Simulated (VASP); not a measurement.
Output of a VASP run:

OSZICAR:
```
       N       E                     dE             d eps       ncg     rms          rms(c)
DAV:   1     0.723721846946E+02    0.72372E+02   -0.95478E+03  4704   0.142E+03
DAV:   2    -0.269860759299E+02   -0.99358E+02   -0.92336E+02  6300   0.304E+02
DAV:   3    -0.305984475014E+02   -0.36124E+01   -0.35959E+01  6224   0.607E+01
DAV:   4    -0.306276533563E+02   -0.29206E-01   -0.29186E-01  5792   0.631E+00
DAV:   5    -0.306280425722E+02   -0.38922E-03   -0.38917E-03  6100   0.616E-01    0.906E+00
DAV:   6    -0.284598241444E+02    0.21682E+01   -0.75357E+00  5524   0.248E+01    0.291E+00
DAV:   7    -0.284471318220E+02    0.12692E-01   -0.14257E-01  5684   0.389E+00    0.186E+00
DAV:   8    -0.284553419293E+02   -0.82101E-02   -0.40817E-02  5056   0.294E+00    0.265E-01
DAV:   9    -0.284543018340E+02    0.10401E-02   -0.30088E-03  6180   0.557E-01    0.706E-02
DAV:  10    -0.284546174683E+02   -0.31563E-03   -0.76231E-04  5392   0.240E-01    0.487E-02
DAV:  11    -0.284545855097E+02    0.31959E-04   -0.12063E-04  5984   0.105E-01    0.775E-03
DAV:  12    -0.284545853891E+02    0.12062E-06   -0.49786E-06  5560   0.234E-02    0.236E-03
DAV:  13    -0.284545855199E+02   -0.13080E-06   -0.13314E-06  5796   0.111E-02    0.148E-03
DAV:  14    -0.284545854834E+02    0.36468E-07   -0.59545E-08  3780   0.271E-03
   1 F= -.28454585E+02 E0= -.28454585E+02  d E =-.255200E-11
```

### OUTCAR
```
------------------------ aborting loop because EDIFF is reached ----------------------------------------
  FORCE on cell =-STRESS in cart. coord.  units (eV):
  Direction    XX          YY          ZZ          XY          YZ          ZX
  --------------------------------------------------------------------------------------
  Total       -0.0003522     -0.0373091     -0.0167760      0.1485534     -0.0226583     -0.0958947
  in kB       -0.0200842     -2.1275682     -0.9566562      8.4713214     -1.2920985     -5.4684332
  external PRESSURE =      -1.0347695 kB  Pullay stress =       0.0000000 kB
  volume of cell :       28.10
      direct lattice vectors                 reciprocal lattice vectors
     1.356890891 -2.350204380  0.000000000     0.368489466 -0.212747455  0.000000000
     1.356890891  2.350204380  0.000000000     0.368489466  0.212747455  0.000000000
     0.000000000  0.000000000  4.405159217     0.000000000  0.000000000  0.227006551
 POSITION                                       TOTAL-FORCE (eV/Angst)
 -----------------------------------------------------------------------------------
      1.35689     -0.78340      2.20275         0.013681      0.001247      0.004214
      1.40689      0.78340      0.00017        -0.540597     -0.048434      0.035035
      1.35689     -0.78340      3.86756         0.437776      0.047114     -0.032126
      1.35689      0.78340      1.66498         0.089140      0.000072     -0.007123
 -----------------------------------------------------------------------------------
    total drift:                                0.000041      0.000001      0.001106
  FREE ENERGIE OF THE ION-ELECTRON SYSTEM (eV)
  ---------------------------------------------------
  free  energy   TOTEN  =       -28.4545854834 eV

  energy  without entropy=      -28.4545854834  energy(sigma->0) =      -28.45458548
```
(Selected blocks of OUTCAR.)

**POSCAR**
```
BeO
1
    1.3568908914    -2.3502043804     0.0000000000
    1.3568908914     2.3502043804     0.0000000000
    0.0000000000     0.0000000000     4.4051592171
Be O
2 2
Direct
  0.6666670000   0.3333330000   0.5000376323
  0.3517574733   0.6850914733   0.0000376323
  0.6666670000   0.3333330000   0.8779623677
  0.3333330000   0.6666670000   0.3779623677
```

Question: Write an INCAR and KPOINTS that could have produced this output.

Answer: Several could match; the one computed here: the input of the run itself, PBE GGA, plane waves, VASP's PBE PAW potentials (set 64).

File KPOINTS:
```
Regular mesh
0
Gamma
8 8 6
0 0 0
```

**INCAR**
```
# general
SYSTEM = BeO
PREC   = Accurate
ENCUT  = 600
LREAL  = .False.
LASPH  = .True.

# electronic loop
EDIFF  = 1E-7
NELM   = 100
ALGO   = Normal

# smearing
ISMEAR = 0
SIGMA  = 0.05

# functional
GGA    = PE

# ions
ISIF   = 2

# output
LWAVE  = .False.
LCHARG = .False.
```

POTCAR, in this order: Be O (PBE.64 set). Program: vasp_std.

The compound is BeO in the wurtzite structure. This cell was strained or had an atom moved on purpose.
